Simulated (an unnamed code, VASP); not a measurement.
# Cross-check of Cu9Sb (Cu(110)-(2x1)-Sb surface alloy) between VASP and the unnamed code, part 3 of 3

One calculation is typed for both programs; each brings its own data sets. How far apart do they land? Of the first pair: The structure shown is the start of the unnamed-code relaxation below; VASP solves that cell, so the two are compared at the walk's first step.

VASP 6.6.1 and the unnamed code.

So far, work function top: step 8 (differences) 4.52.

**9. The unnamed code: single point, PBEsol, pair 3**

Level of this step: the unnamed code beside VASP: Kohn-Sham DFT, plane waves, PBEsol (unnamed code).

With cell and atoms fixed, the geometry can't cause a difference; cores, projectors, grids and the points listed under the comparison can.

The cell is taken from a series of runs on this material, whose earlier steps may have relaxed, scaled, displaced or heated it; both programs get it as it stands.

The input, input.yaml:

```yaml
crystal:
  lattice:
    - [3.61, 0.0, 0.0]
    - [0.0, 5.1053109602, 0.0]
    - [0.0, 0.0, 22.5173109602]
  atoms:
    - { symbol: Cu, position: [0.0, 0.0, 0.3774873481] }
    - { symbol: Cu, position: [0.0, 0.5, 0.3774873481] }
    - { symbol: Cu, position: [0.5, 0.25, 0.4341694156] }
    - { symbol: Cu, position: [0.5, 0.75, 0.4341694156] }
    - { symbol: Cu, position: [0.0, 0.0, 0.487923259] }
    - { symbol: Cu, position: [0.0, 0.5, 0.4895008556] }
    - { symbol: Cu, position: [0.5, 0.2504913216, 0.5453479311] }
    - { symbol: Cu, position: [0.5, 0.7495086784, 0.5453479311] }
    - { symbol: Cu, position: [0.0, 0.0, 0.5971836042] }
    - { symbol: Sb, position: [0.0, 0.5, 0.6172063726] }
kpoints:
  mp_grid: { grid: [16, 12, 1] }
hamiltonian:
  xc: pbesol
scf:
  occupations: { method: fermi_dirac, width: 0.05 }
  convergence: { dr2_threshold: 1.0e-09 }
  n_extra_bands: 22
efield:
  axis: 3
  dipole_correction: true
  ramp_position: 0.97
  ramp_width: 0.06
output:
  band_densities:
    - { e_range: [-0.1, 0] }
    - { e_range: [-0.5, 0] }
    - { e_range: [-1.0, 0] }
    - { e_range: [0, 0.1] }
    - { e_range: [0, 0.5] }
    - { e_range: [0, 1.0] }
    - { e_range: [-2.0, -1.8] }
    - { e_range: [-1.8, -1.6] }
    - { e_range: [-1.6, -1.4] }
    - { e_range: [-1.4, -1.2] }
    - { e_range: [-1.2, -1.0] }
    - { e_range: [-1.0, -0.8] }
    - { e_range: [-0.8, -0.6] }
    - { e_range: [-0.6, -0.4] }
    - { e_range: [-0.4, -0.2] }
    - { e_range: [-0.2, 0.0] }
    - { e_range: [0.0, 0.2] }
    - { e_range: [0.2, 0.4] }
    - { e_range: [0.4, 0.6] }
    - { e_range: [0.6, 0.8] }
    - { e_range: [0.8, 1.0] }
    - { e_range: [1.0, 1.2] }
    - { e_range: [1.2, 1.4] }
    - { e_range: [1.4, 1.6] }
    - { e_range: [1.6, 1.8] }
    - { e_range: [1.8, 2.0] }
  band_residual_tolerance: 0.0001
  dos: { projected: true, e_range: [-5, 4] }
  write_potential: true
  write_density: true
  volumetric_format: npy
```

Command:

```bash
dft run input.yaml --threads 4 --pin off --max-ram 6144MiB --backend cpu --events-out ev --progress --plain --runs-dir out
```

Numbers of over 12 decimals in the logs are rounded to 6 here.

Output:

```text
[...]
Crystal: 10 atoms, lattice volume = 414.998 Å³
Basis set: ecut = 420 eV, 8079 PW (Γ)
Bands: 115, of which v1, the nominal top of the filled ones, is band 93 counted from 1 (92 counted from 0)
Symmetry: 4 space group operations
[...]
k-points: 63 of 192
[...]
e_range: [1.2, 1.4]                           0.687500             1.8e-5           0
  e_range: [1.4, 1.6]                           0.906250             1.9e-5           0
  e_range: [1.6, 1.8]                           0.656250             1.8e-5           0
  e_range: [1.8, 2]                             0.677083             2.1e-5           0
[key lines of the parts left out:]
SCF converged after 15 iterations
Free energy (F): -65703.807643 eV
Fermi energy:    1.887654 eV
Dipole field:    D = 0.003032 V/Å  (p = 0.006953 e·Å, saw-weighted, corrected)
Work function:   Φ+ = 4.5419 eV   Φ− = 4.6102 eV
```

Wall time 1.9 min (4 threads of AMD EPYC 7B13 (Zen 3), shared host); peak memory 3.3 GiB.

For the work function top, step 8 gave 4.52; this run, with density of states and width 0.05, gives 4.54.

**10. VASP: single point, PBEsol, pair 3**

The same cell, functional, mesh and smearing now go to VASP, with its own data sets.

The input, INCAR:

```
SYSTEM = Cu9Sb
PREC = Accurate
ENCUT = 520
EDIFF = 1E-06
NELM = 120
ISMEAR = -1
SIGMA = 0.05
LREAL = .FALSE.
ALGO = Normal
GGA = PS
NBANDS = 64
LASPH = .TRUE.
LORBIT = 11
LWAVE = .FALSE.
LCHARG = .FALSE.
ISIF = 2
LDIPOL = .TRUE.
IDIPOL = 3
DIPOL = 0.5 0.5 0.49
LVHAR = .TRUE.
GGA_COMPAT = .FALSE.
NELMDL = -8
KPAR = 2
```

The input, POSCAR:

```
Cu9Sb
1.0
    3.6100000000      0.0000000000      0.0000000000
    0.0000000000      5.1053109602      0.0000000000
    0.0000000000      0.0000000000     22.5173109602
Cu Sb
9 1
Direct
    0.0000000000      0.0000000000      0.3774873481
    0.0000000000      0.5000000000      0.3774873481
    0.5000000000      0.2500000000      0.4341694156
    0.5000000000      0.7500000000      0.4341694156
    0.0000000000      0.0000000000      0.4879232590
    0.0000000000      0.5000000000      0.4895008556
    0.5000000000      0.2504913216      0.5453479311
    0.5000000000      0.7495086784      0.5453479311
    0.0000000000      0.0000000000      0.5971836042
    0.0000000000      0.5000000000      0.6172063726
```

The input, KPOINTS:

```
Automatic mesh
0
Gamma
16 12 1
0 0 0
```

Potentials, in the order of the species: Cu and Sb (PBE family, release 64).

Command:

```bash
mpirun -np 2 vasp_std
```

Output:

```text
[... set-up lines as in an earlier step ...]
 entering main loop
       N       E                     dE             d eps       ncg     rms          rms(c)
DAV:   1     0.906794642147E+03    0.90679E+03   -0.42638E+04  8064   0.178E+03
DAV:   2     0.451894277852E+02   -0.86161E+03   -0.83336E+03  8064   0.397E+02
DAV:   3    -0.446474015232E+02   -0.89837E+02   -0.85718E+02  9000   0.185E+02
DAV:   4    -0.489359167582E+02   -0.42885E+01   -0.42234E+01  9728   0.484E+01
[...]
DAV:  29    -0.401975264603E+02   -0.17388E-05   -0.31359E-07  5808   0.544E-03    0.657E-04
DAV:  30    -0.401975298760E+02   -0.34158E-05   -0.29611E-07  5656   0.675E-03    0.739E-04
DAV:  31    -0.401975303383E+02   -0.46230E-06   -0.63839E-08  5856   0.427E-03
   1 F= -.40197530E+02 E0= -.40181854E+02  d E =-.313524E-01
```

Hardware: 2 MPI ranks of Intel Xeon Platinum 8259CL at 2.50GHz (Skylake/Cascade Lake), shared host.

From OUTCAR (step 10):

```text
  Total       -5.5504715     -4.9466241     -1.3095524      0.0000000      0.0000000      0.0000000
  in kB      -21.4286361    -19.0973699     -5.0557728      0.0000000      0.0000000      0.0000000
  external PRESSURE =     -15.1939263 kB  Pullay stress =       0.0000000 kB

 POSITION                                       TOTAL-FORCE (eV/Angst)
 -----------------------------------------------------------------------------------
      0.00000      0.00000      8.50000         0.000000      0.000000      0.416041
      0.00000      2.55266      8.50000         0.000000      0.000000      0.606860
      1.80500      1.27633      9.77633         0.000000     -0.011699     -0.525487
      1.80500      3.82898      9.77633         0.000000      0.011699     -0.525487
      0.00000      0.00000     10.98672         0.000000      0.000000      0.015134
      0.00000      2.55266     11.02224         0.000000      0.000000     -0.010281
      1.80500      1.27884     12.27977         0.000000     -0.014047      0.004236
      1.80500      3.82647     12.27977         0.000000      0.014047      0.004236
      0.00000      0.00000     13.44697         0.000000      0.000000      0.037654
      0.00000      2.55266     13.89783         0.000000      0.000000     -0.022906
 -----------------------------------------------------------------------------------
    total drift:                                0.000000      0.000000      0.002866

  FREE ENERGIE OF THE ION-ELECTRON SYSTEM (eV)
  ---------------------------------------------------
  free  energy   TOTEN  =       -40.1975303383 eV

  energy  without entropy=      -40.1661778917  energy(sigma->0) =      -40.18185411

[... 1 part as in an earlier step ...]

[... 2 further parts left out ...]
[key lines of the parts left out:]
E-fermi :  -0.6604
```

**11. Comparison**

What differs besides the data sets and the points named for the pairs above, as far as they apply: the data sets hold 186 valence electrons in the unnamed code (on its default PAW (the set named soft_2) files) and 104 in VASP. Total energies have different zeros and are not compared.

The two programs side by side:

| quantity | unnamed code | VASP | difference |
| --- | --- | --- | --- |
| work function, lower of the two faces (eV) | 4.54 | 4.55 | 0.00 |
| work function, higher of the two faces (eV) | 4.61 | 4.59 | +0.02 |

Where the cell holds vacuum, a pressure given here is an average over it and none of the material.

**12. Summary of results**

| Quantity | Value |
| --- | --- |
| r.m.s. force difference (single point, PBEsol, start cell, pair 1) | 13 meV/Å |
| r.m.s. force difference (single point, PBEsol, relaxed atoms in a fixed cell, pair 2) | 14 meV/Å |
| difference in work function, higher of the two faces (single point, PBEsol, pair 3) | 0.020 eV |

In words: The r.m.s. force difference is 14 meV/Å (single point, PBEsol, relaxed atoms in a fixed cell, pair 2), beyond the 12 meV/Å picked in this series as the mark of a large difference. The data sets hold unlike numbers of valence electrons (186 in the unnamed code and 104 in VASP), so part of the differences may come from the potentials. Single point, PBEsol, start cell, pair 1, VASP with the data sets Cu_sv_GW and Sb_d_GW and a cutoff of 610 eV: r.m.s. force difference goes from 13 to 1.8 meV/Å. What causes the difference of the single point, PBEsol, relaxed atoms in a fixed cell, pair 2 pair stays open here. Pairs 2 and 3 hold one cell, so they aren't independent. Such differences can come from data sets, numerical settings and the points named under the comparisons, not from the functional's error against experiment.

[Lines on the potential files, build, host, timing and source positions are cut from VASP's logs without a mark.]

[Logs are printed without paths, hosts, clocks, repeated set-up lines and the standing remarks that a program may print on its own settings, such as how far it seeks lower states.]

[Hosts, paths, dates, database ids (printed as entryN), source tags and the programs' standing remarks are cut or masked in the printed files.]

[VASP runs that did not converge can be left out without a line of their own.]
